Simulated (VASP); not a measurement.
```xyz
12
Lattice="5.9582 0.0000 0.0000 0.0000 4.2131 0.0000 0.0000 0.0000 27.8645" Properties=species:S:1:pos:R:3 pbc="T T T"
In     5.6461     0.0000    18.7670
In     3.0836     2.1065    17.2105
In     0.0921     0.0000    14.9355
In     3.0712     2.1065    12.9290
In     0.1045     0.0000    10.6540
In     2.6670     2.1065     9.0975
P      1.5908     0.0000    17.0714
P      4.4024     2.1065    19.4454
P      1.5700     0.0000    12.8269
P      4.5491     2.1065    15.0375
P      1.4233     0.0000     8.4190
P      4.5699     2.1065    10.7931
```

All values below come from PBE GGA, VASP's PBE PAW potentials (set 64) (plane waves; VASP 6.6.1). Numerical set-up: PREC = Normal, 400 eV cut-off, 4×5×1 Γ-centred mesh, Gaussian smearing of 0.050 eV, potentials In_d P.

Unless said otherwise, spin-orbit coupling is left out, though it shifts the bands of the heavy elements here.

### Question
Estimate the energy per atom (σ→0), band gap (on the k-mesh) with the smallest direct gap where there is one.

### Answer

| Quantity | Result |
|---|---|
| band gap (on the k-mesh) | 0.99 eV |
| smallest direct gap (on the k-mesh) | 0.99 eV |
| energy per atom (σ→0) | -4.050 eV/atom |

The cell is a thin slab with vacuum, built from InP (zinc blende): (110) face.
